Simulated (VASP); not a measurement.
Data:

```
CELL_PARAMETERS angstrom
      0.00000     2.71550     2.71550
      2.71550     0.00000     2.71550
      2.71550     2.71550     0.00000
ATOMIC_POSITIONS crystal
  Si 0.98711 0.01289 0.03130
  Si 0.25000 0.25000 0.25000
```

Computed with PBE GGA, VASP's PBE PAW potentials (set 64) (plane waves; VASP). Numerical set-up: 400 eV cut-off, 6×6×6 Γ-centred mesh, Gaussian smearing of 0.050 eV, potentials Si.

### Question
The ions are relaxed. Which structure does the run end with?

### Answer

```
CELL_PARAMETERS angstrom
      0.00000     2.71550     2.71550
      2.71550     0.00000     2.71550
      2.71550     2.71550     0.00000
ATOMIC_POSITIONS crystal
  Si 0.99358 0.00639 0.01562
  Si 0.24353 0.25650 0.26568
```
Space group Fd-3m (227), at a tolerance of 0.03 Å.

### Question
How much energy does the relaxation gain?

### Answer
The energy (σ→0) changes by -56.6 meV/atom, in 6 ionic steps.

```tsv
step	E(σ→0) (eV)	max force (eV/Å)	pressure (GPa)	volume (Å³)
1	-10.7076	1.714	2.52	40.05
2	-10.8098	0.529	2.05	40.05
3	-10.8186	0.241	2.00	40.05
4	-10.8186	0.242	2.00	40.05
5	-10.8206	0.064	1.99	40.05
6	-10.8208	0.007	1.99	40.05
```

The compound is Si in the diamond structure. In the starting cell atoms are displaced from their ideal sites. This run relaxes the ions in a fixed cell. Symmetry was kept, so distortions that lower it aren't found.
